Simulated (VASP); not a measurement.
These are PBE GGA, VASP's PBE PAW potentials (set 64) (plane waves; VASP) values and carry that method's errors.

VASP input:

**INCAR**
```
SYSTEM = Ga32As31Sb
PREC = Normal
ENCUT = 400
EDIFF = 1E-5
NELM = 100
ALGO = Fast
LREAL = Auto
LASPH = .TRUE.
ISMEAR = 0
SIGMA = 0.05
GGA = PE
LMAXMIX = 4
LWAVE = .TRUE.
LCHARG = .FALSE.
NELMIN = 4
ISYM = 0
NELECT = 258.0
IBRION = 2
ISIF = 2
NSW = 60
EDIFFG = -0.03
```

### POSCAR
```
Ga32As31Sb
1
   11.5222104216     0.0000000000     0.0000000000
    0.0000000000    11.5222104216    -0.0000000000
   -0.0000000000    -0.0000000000    11.5222104216
Ga As Sb
32 31 1
Direct
  0.5000000000   0.0000000000   0.0000000000
  0.7500000000   0.2500000000   0.0000000000
  0.7500000000   0.0000000000   0.2500000000
  0.0000000000   0.0000000000   0.0000000000
  0.2500000000   0.2500000000   0.0000000000
  0.5000000000   0.5000000000   0.0000000000
  0.7500000000   0.7500000000   0.0000000000
  0.2500000000   0.0000000000   0.2500000000
  0.4978500000   0.2461890000   0.2537800000
  0.7490360000   0.4989270000   0.2513410000
  0.5000000000   0.0000000000   0.5000000000
  0.7523860000   0.2483360000   0.5042320000
  0.7500000000   0.0000000000   0.7500000000
  0.0000000000   0.5000000000   0.0000000000
  0.2500000000   0.7500000000   0.0000000000
  0.0000000000   0.2500000000   0.2500000000
  0.2500000000   0.5000000000   0.2500000000
  0.5000000000   0.7500000000   0.2500000000
  0.0000000000   0.0000000000   0.5000000000
  0.2500000000   0.2500000000   0.5000000000
  0.4995300000   0.4975620000   0.5034130000
  0.7500000000   0.7500000000   0.5000000000
  0.2500000000   0.0000000000   0.7500000000
  0.5000000000   0.2500000000   0.7500000000
  0.7500000000   0.5000000000   0.7500000000
  0.0000000000   0.7500000000   0.2500000000
  0.0000000000   0.5000000000   0.5000000000
  0.2500000000   0.7500000000   0.5000000000
  0.0000000000   0.2500000000   0.7500000000
  0.2500000000   0.5000000000   0.7500000000
  0.5000000000   0.7500000000   0.7500000000
  0.0000000000   0.7500000000   0.7500000000
  0.6250000000   0.1250000000   0.1250000000
  0.8750000000   0.3750000000   0.1250000000
  0.8750000000   0.1250000000   0.3750000000
  0.1250000000   0.1250000000   0.1250000000
  0.3750000000   0.3750000000   0.1250000000
  0.6250000000   0.6250000000   0.1250000000
  0.8750000000   0.8750000000   0.1250000000
  0.3750000000   0.1250000000   0.3750000000
  0.8750000000   0.6250000000   0.3750000000
  0.6250000000   0.1250000000   0.6250000000
  0.8750000000   0.3750000000   0.6250000000
  0.8750000000   0.1250000000   0.8750000000
  0.1250000000   0.6250000000   0.1250000000
  0.3750000000   0.8750000000   0.1250000000
  0.1250000000   0.3750000000   0.3750000000
  0.3750000000   0.6250000000   0.3750000000
  0.6250000000   0.8750000000   0.3750000000
  0.1250000000   0.1250000000   0.6250000000
  0.3750000000   0.3750000000   0.6250000000
  0.6250000000   0.6250000000   0.6250000000
  0.8750000000   0.8750000000   0.6250000000
  0.3750000000   0.1250000000   0.8750000000
  0.6250000000   0.3750000000   0.8750000000
  0.8750000000   0.6250000000   0.8750000000
  0.1250000000   0.8750000000   0.3750000000
  0.1250000000   0.6250000000   0.6250000000
  0.3750000000   0.8750000000   0.6250000000
  0.1250000000   0.3750000000   0.8750000000
  0.3750000000   0.6250000000   0.8750000000
  0.6250000000   0.8750000000   0.8750000000
  0.1250000000   0.8750000000   0.8750000000
  0.6254130000   0.3791350000   0.3785160000
```

KPOINTS:
```
Automatic mesh
0
Gamma
1 1 1
0 0 0
```

POTCAR, in this order: Ga As Sb (PBE.64 set). Program: vasp_gam.

The run wrote:

### OUTCAR
```
 ion  position               nearest neighbor table
   1  0.500  0.000  0.000-  33 2.49  46 2.49  54 2.49  62 2.49
   2  0.750  0.250  0.000-  33 2.49  34 2.49  44 2.49  55 2.49
   3  0.750  0.000  0.250-  33 2.49  35 2.49  39 2.49  49 2.49
   4  0.000  0.000  0.000-  36 2.49  39 2.49  44 2.49  63 2.49
   5  0.250  0.250  0.000-  36 2.49  37 2.49  54 2.49  60 2.49
   6  0.500  0.500  0.000-  37 2.49  38 2.49  55 2.49  61 2.49
   7  0.750  0.750  0.000-  38 2.49  39 2.49  56 2.49  62 2.49
   8  0.250  0.000  0.250-  36 2.49  40 2.49  46 2.49  57 2.49
   9  0.498  0.246  0.254-  40 2.43  33 2.51  37 2.53  64 2.56
  10  0.749  0.499  0.251-  64 2.47  41 2.50  34 2.50  38 2.50
  11  0.500  0.000  0.500-  40 2.49  42 2.49  49 2.49  59 2.49
  12  0.752  0.248  0.504-  43 2.46  42 2.47  35 2.50  64 2.55
  13  0.750  0.000  0.750-  42 2.49  44 2.49  53 2.49  62 2.49
  14  0.000  0.500  0.000-  34 2.49  45 2.49  56 2.49  60 2.49
  15  0.250  0.750  0.000-  45 2.49  46 2.49  61 2.49  63 2.49
  16  0.000  0.250  0.250-  34 2.49  35 2.49  36 2.49  47 2.49
  17  0.250  0.500  0.250-  37 2.49  45 2.49  47 2.49  48 2.49
  18  0.500  0.750  0.250-  38 2.49  46 2.49  48 2.49  49 2.49
  19  0.000  0.000  0.500-  35 2.49  50 2.49  53 2.49  57 2.49
  20  0.250  0.250  0.500-  40 2.49  47 2.49  50 2.49  51 2.49
  21  0.500  0.498  0.503-  51 2.45  64 2.46  52 2.49  48 2.53
  22  0.750  0.750  0.500-  41 2.49  49 2.49  52 2.49  53 2.49
  23  0.250  0.000  0.750-  50 2.49  54 2.49  59 2.49  63 2.49
  24  0.500  0.250  0.750-  42 2.49  51 2.49  54 2.49  55 2.49
  25  0.750  0.500  0.750-  43 2.49  52 2.49  55 2.49  56 2.49
  26  0.000  0.750  0.250-  39 2.49  41 2.49  45 2.49  57 2.49
  27  0.000  0.500  0.500-  41 2.49  43 2.49  47 2.49  58 2.49
  28  0.250  0.750  0.500-  48 2.49  57 2.49  58 2.49  59 2.49
  29  0.000  0.250  0.750-  43 2.49  44 2.49  50 2.49  60 2.49
  30  0.250  0.500  0.750-  51 2.49  58 2.49  60 2.49  61 2.49
  31  0.500  0.750  0.750-  52 2.49  59 2.49  61 2.49  62 2.49
  32  0.000  0.750  0.750-  53 2.49  56 2.49  58 2.49  63 2.49
  33  0.625  0.125  0.125-   1 2.49   2 2.49   3 2.49   9 2.51
  34  0.875  0.375  0.125-   2 2.49  14 2.49  16 2.49  10 2.50
  35  0.875  0.125  0.375-   3 2.49  16 2.49  19 2.49  12 2.50
  36  0.125  0.125  0.125-   4 2.49   5 2.49   8 2.49  16 2.49
  37  0.375  0.375  0.125-   5 2.49   6 2.49  17 2.49   9 2.53
  38  0.625  0.625  0.125-   6 2.49   7 2.49  18 2.49  10 2.50
  39  0.875  0.875  0.125-   3 2.49   4 2.49   7 2.49  26 2.49
...
```

File OSZICAR:
```
       N       E                     dE             d eps       ncg     rms          rms(c)
DAV:   1     0.156540479370E+04    0.15654E+04   -0.93080E+04   324   0.112E+03
DAV:   2    -0.639196808067E+02   -0.16293E+04   -0.15518E+04   414   0.201E+02
DAV:   3    -0.251937139450E+03   -0.18802E+03   -0.18321E+03   392   0.716E+01
DAV:   4    -0.258709196027E+03   -0.67721E+01   -0.66831E+01   368   0.136E+01
DAV:   5    -0.258879751663E+03   -0.17056E+00   -0.16952E+00   392   0.213E+00    0.214E+01
RMM:   6    -0.253178594830E+03    0.57012E+01   -0.80984E+00   324   0.394E+00    0.126E+01
RMM:   7    -0.252404072899E+03    0.77452E+00   -0.12004E+01   324   0.469E+00    0.288E+00
RMM:   8    -0.252319033113E+03    0.85040E-01   -0.21468E+00   324   0.251E+00    0.105E+00
RMM:   9    -0.252256329137E+03    0.62704E-01   -0.27244E-01   328   0.855E-01    0.275E-01
RMM:  10    -0.252267942314E+03   -0.11613E-01   -0.71312E-02   328   0.391E-01    0.365E-01
RMM:  11    -0.252261337999E+03    0.66043E-02   -0.27502E-02   324   0.264E-01    0.710E-02
RMM:  12    -0.252262311502E+03   -0.97350E-03   -0.71129E-03   328   0.124E-01    0.122E-01
RMM:  13    -0.252261686313E+03    0.62519E-03   -0.10410E-03   324   0.598E-02    0.492E-02
RMM:  14    -0.252261629641E+03    0.56672E-04   -0.78243E-04   325   0.386E-02    0.435E-03
RMM:  15    -0.252261639613E+03   -0.99716E-05   -0.11330E-04   323   0.178E-02    0.972E-03
RMM:  16    -0.252261639226E+03    0.38694E-06   -0.12544E-05   195   0.668E-03
   1 F= -.25226164E+03 E0= -.25226164E+03  d E =-.252262E+03
       N       E                     dE             d eps       ncg     rms          rms(c)
DAV:   1    -0.252518807350E+03   -0.25717E+00   -0.38358E+00   360   0.349E+00    0.114E+00
RMM:   2    -0.252536849042E+03   -0.18042E-01   -0.27409E-01   324   0.825E-01    0.355E-01
RMM:   3    -0.252539724654E+03   -0.28756E-02   -0.42873E-02   331   0.332E-01    0.156E-01
RMM:   4    -0.252540189827E+03   -0.46517E-03   -0.72568E-03   344   0.133E-01    0.103E-01
RMM:   5    -0.252540275303E+03   -0.85476E-04   -0.14044E-03   327   0.660E-02    0.200E-02
RMM:   6    -0.252540296482E+03   -0.21179E-04   -0.28102E-04   331   0.297E-02    0.153E-02
RMM:   7    -0.252540303893E+03   -0.74110E-05   -0.10390E-04   300   0.167E-02    0.554E-03
RMM:   8    -0.252540303158E+03    0.73415E-06   -0.18354E-05   205   0.791E-03
   2 F= -.25254030E+03 E0= -.25254030E+03  d E =-.278664E+00
       N       E                     dE             d eps       ncg     rms          rms(c)
DAV:   1    -0.252560936926E+03   -0.20633E-01   -0.58173E-01   352   0.133E+00    0.414E-01
RMM:   2    -0.252563460816E+03   -0.25239E-02   -0.39199E-02   324   0.311E-01    0.127E-01
RMM:   3    -0.252563908583E+03   -0.44777E-03   -0.65667E-03   331   0.125E-01    0.600E-02
RMM:   4    -0.252563983057E+03   -0.74475E-04   -0.11225E-03   341   0.506E-02    0.385E-02
RMM:   5    -0.252563997200E+03   -0.14143E-04   -0.22120E-04   321   0.255E-02    0.791E-03
RMM:   6    -0.252563999901E+03   -0.27010E-05   -0.41227E-05   243   0.114E-02
   3 F= -.25256400E+03 E0= -.25256400E+03  d E =-.302361E+00
       N       E                     dE             d eps       ncg     rms          rms(c)
DAV:   1    -0.252596554960E+03   -0.32558E-01   -0.94268E-01   344   0.177E+00    0.422E-01
RMM:   2    -0.252601629331E+03   -0.50744E-02   -0.62961E-02   324   0.432E-01    0.125E-01
RMM:   3    -0.252602544344E+03   -0.91501E-03   -0.99214E-03   330   0.174E-01    0.707E-02
RMM:   4    -0.252602571708E+03   -0.27364E-04   -0.13299E-03   328   0.688E-02    0.387E-02
RMM:   5    -0.252602592723E+03   -0.21015E-04   -0.36487E-04   326   0.350E-02    0.118E-02
RMM:   6    -0.252602599720E+03   -0.69967E-05   -0.88281E-05   279   0.160E-02
   4 F= -.25260260E+03 E0= -.25260260E+03  d E =-.385998E-01
       N       E                     dE             d eps       ncg     rms          rms(c)
DAV:   1    -0.252607111465E+03   -0.45187E-02   -0.34643E-01   344   0.107E+00    0.250E-01
RMM:   2    -0.252608987329E+03   -0.18759E-02   -0.23201E-02   324   0.262E-01    0.743E-02
RMM:   3    -0.252609331502E+03   -0.34417E-03   -0.37020E-03   330   0.106E-01    0.427E-02
RMM:   4    -0.252609343497E+03   -0.11995E-04   -0.50611E-04   330   0.420E-02    0.237E-02
RMM:   5    -0.252609350638E+03   -0.71412E-05   -0.13193E-04   311   0.211E-02    0.710E-03
RMM:   6    -0.252609352946E+03   -0.23079E-05   -0.30165E-05   219   0.979E-03
   5 F= -.25260935E+03 E0= -.25260935E+03  d E =-.453530E-01
       N       E                     dE             d eps       ncg     rms          rms(c)
DAV:   1    -0.252614933772E+03   -0.55831E-02   -0.13859E-01   344   0.700E-01    0.144E-01
RMM:   2    -0.252615647004E+03   -0.71323E-03   -0.99444E-03   325   0.180E-01    0.490E-02
RMM:   3    -0.252615796627E+03   -0.14962E-03   -0.17165E-03   344   0.739E-02    0.304E-02
RMM:   4    -0.252615790875E+03    0.57526E-05   -0.19482E-04   325   0.277E-02    0.131E-02
RMM:   5    -0.252615795056E+03   -0.41815E-05   -0.60857E-05   271   0.142E-02
   6 F= -.25261580E+03 E0= -.25261580E+03  d E =-.644211E-02
       N       E                     dE             d eps       ncg     rms          rms(c)
DAV:   1    -0.252617149431E+03   -0.13586E-02   -0.18386E-01   340   0.806E-01    0.167E-01
RMM:   2    -0.252618118563E+03   -0.96913E-03   -0.13370E-02   325   0.207E-01    0.568E-02
RMM:   3    -0.252618322490E+03   -0.20393E-03   -0.22979E-03   343   0.854E-02    0.356E-02
RMM:   4    -0.252618316152E+03    0.63385E-05   -0.26481E-04   325   0.321E-02    0.154E-02
RMM:   5    -0.252618322160E+03   -0.60078E-05   -0.83189E-05   310   0.166E-02
   7 F= -.25261832E+03 E0= -.25261832E+03  d E =-.896921E-02
       N       E                     dE             d eps       ncg     rms          rms(c)
DAV:   1    -0.252619723684E+03   -0.14075E-02   -0.95052E-02   352   0.574E-01    0.113E-01
RMM:   2    -0.252620246812E+03   -0.52313E-03   -0.65009E-03   325   0.146E-01    0.371E-02
RMM:   3    -0.252620346944E+03   -0.10013E-03   -0.10622E-03   340   0.592E-02    0.241E-02
RMM:   4    -0.252620343018E+03    0.39267E-05   -0.12888E-04   323   0.225E-02    0.104E-02
RMM:   5    -0.252620345954E+03   -0.29360E-05   -0.41738E-05   244   0.115E-02
   8 F= -.25262035E+03 E0= -.25262035E+03  d E =-.202379E-02
```

File OUTCAR:
```
------------------------ aborting loop because EDIFF is reached ----------------------------------------
  FORCE on cell =-STRESS in cart. coord.  units (eV):
  Direction    XX          YY          ZZ          XY          YZ          ZX
  --------------------------------------------------------------------------------------
  Total       36.4213393     36.4001196     36.3460056      0.0075232     -0.0006456     -0.0037598
  in kB       38.1468856     38.1246606     38.0679829      0.0078796     -0.0006762     -0.0039380
  external PRESSURE =      38.1131764 kB  Pullay stress =       0.0000000 kB
  volume of cell :     1529.70
      direct lattice vectors                 reciprocal lattice vectors
    11.522210422  0.000000000  0.000000000     0.086788903  0.000000000  0.000000000
     0.000000000 11.522210422  0.000000000     0.000000000  0.086788903  0.000000000
     0.000000000  0.000000000 11.522210422     0.000000000  0.000000000  0.086788903
  FREE ENERGIE OF THE ION-ELECTRON SYSTEM (eV)
  ---------------------------------------------------
  free  energy   TOTEN  =      -252.6203459535 eV

  energy  without entropy=     -252.6203459535  energy(sigma->0) =     -252.62034595

 reached required accuracy - stopping structural energy minimisation
```
(Selected blocks of OUTCAR.)

**CONTCAR**
```
Ga32As31Sb
   1.00000000000000
    11.5222104216000005    0.0000000000000000    0.0000000000000000
     0.0000000000000000   11.5222104216000005    0.0000000000000000
     0.0000000000000000    0.0000000000000000   11.5222104216000005
  Ga              As              Sb
    32    31     1
Direct
     0.5000118426915964    0.9993781224552949    0.9995959307400327
     0.7496429832388477    0.2501784797752777    0.9996898476248274
     0.7497348994893493    0.9995131019535800    0.2501621149663485
     0.0000233465273718    0.9999647865642058    0.9999347435456246
     0.2496118185789897    0.2501263377938621    0.9996915820254204
     0.5001008297933317    0.4995061231704352    0.9998177602139937
     0.7500355250418180    0.7506572279448935    0.9994491787763160
     0.2490014256713396    0.9989704380236391    0.2496904368902343
     0.4938231295764632    0.2436005273325229    0.2448983529983584
     0.7557637210023230    0.5057676410593274    0.2443421140808958
     0.5003022741766229    0.9989941344482554    0.5000583622597369
     0.7569593305761885    0.2434577958423965    0.5073962641977128
     0.7501412806912821    0.9990075367769858    0.7510099371664904
     0.0006517118800488    0.5000583242942552    0.9994733795428157
     0.2499680156406202    0.7500244314729658    0.9999450872970019
     0.0005048647358253    0.2502163120705941    0.2502645788166529
     0.2497535991101418    0.4996825153198208    0.2501541294916817
     0.5001977941746618    0.7502996766813672    0.2504210656270572
     0.0007564168417620    0.9991031131641732    0.5000003575011962
     0.2488888357016682    0.2500903356984563    0.4999086275115538
     0.4931662184206242    0.5062569115980167    0.5076415981402377
     0.7498213580025153    0.7505652652892374    0.4997061487897422
     0.2499792797473781    0.9999288658001110    0.7500521935064314
     0.5002979101688172    0.2499313331574698    0.7510857287204622
     0.7498027947976107    0.4998888687414111    0.7509209049681123
     0.0007406298296060    0.7506851063717900    0.2499547379381140
     0.0007100202413171    0.4999135613007178    0.4996905043431919
     0.2493505939127717    0.7506573912851966    0.4998996102347468
     0.0010086815822272    0.2498753144941228    0.7512430745362207
     0.2488327046306761    0.5002922036715672    0.7512255169200605
     0.4999095274813878    0.7509182583758283    0.7511691678990134
     0.0000544143602561    0.7500856510030411    0.7500083802086659
     0.6251308953084352    0.1234870354160869    0.1236492599559181
     0.8764833619714839    0.3747190788490071    0.1235177799831190
     0.8768054631193714    0.1231751622201137    0.3748171420036759
     0.1249212203716048    0.1250412785594619    0.1249457009771421
     0.3736618174920242    0.3749807186158295    0.1238239815430154
     0.6247481757034563    0.6264739676261660    0.1234803355271413
     0.8750314815566477    0.8750615740082953    0.1250221473953861
     0.3727944676741626    0.1226720229019250    0.3756368043085237
     0.8766515237135739    0.6266253431370014    0.3751966696210797
     0.6247434213835376    0.1228838602675607    0.6271646993502051
     0.8773864142299594    0.3754539856042179    0.6274130765441095
     0.8749343058673434    0.1249692099169771    0.8751902978091392
     0.1251401128113443    0.6249613694442863    0.1250457313313517
     0.3750448107652421    0.8747990335277194    0.1250345977560498
     0.1249983620175871    0.3750898129368843    0.3748753262393923
     0.3734062994555458    0.6264606705363557    0.3749842881362742
     0.6250369390907833    0.8749461288067756    0.3749473168602580
     0.1248692562412954    0.1248202143484632    0.6251682823388702
     0.3726034796521556    0.3743883460521618    0.6275387434437704
     0.6252881447674437    0.6270433446245860    0.6271715881594787
     0.8750108974929711    0.8749106792749234    0.6250176285814842
     0.3749234929209005    0.1248672094006621    0.8751855231565008
     0.6249886463329543    0.3750015515142395    0.8751928496087645
     0.8751019629399002    0.6250875909967896    0.8750689412328696
     0.1249669722113422    0.8748680553881700    0.3750637591348928
     0.1249745257503964    0.6251158605034609    0.6250045590547140
     0.3749208527913111    0.8748756449968875    0.6251612060251990
     0.1250565726571640    0.3749856280754893    0.8754566552768177
     0.3750139375402113    0.6249292130808872    0.8752512709795123
     0.6249896989649395    0.8750354293498261    0.8753235585636018
     0.1250086089769653    0.8750155587768719    0.8749827943015180
     0.6250310999125069    0.3748087283111046    0.3764480673212720
```

The cell is charged, with a uniform compensating background, so its total energy and pressure hold spurious terms and can't be read as the material's own without correction. The supercell is sampled at Γ alone, which is coarse: total energies, pressure and levels can be off, energies of defects by several tenths of an eV.

The cell is a supercell with a defect, built from GaAs (zinc blende): Sb_As, charge -2. Sb has as many valence electrons as As, so the two extra electrons fill the bottom of the host's conduction band, not a level of the defect: this is no true -2 charge state of Sb_As. The run is not spin-polarised, so no state with unpaired spins was tried.
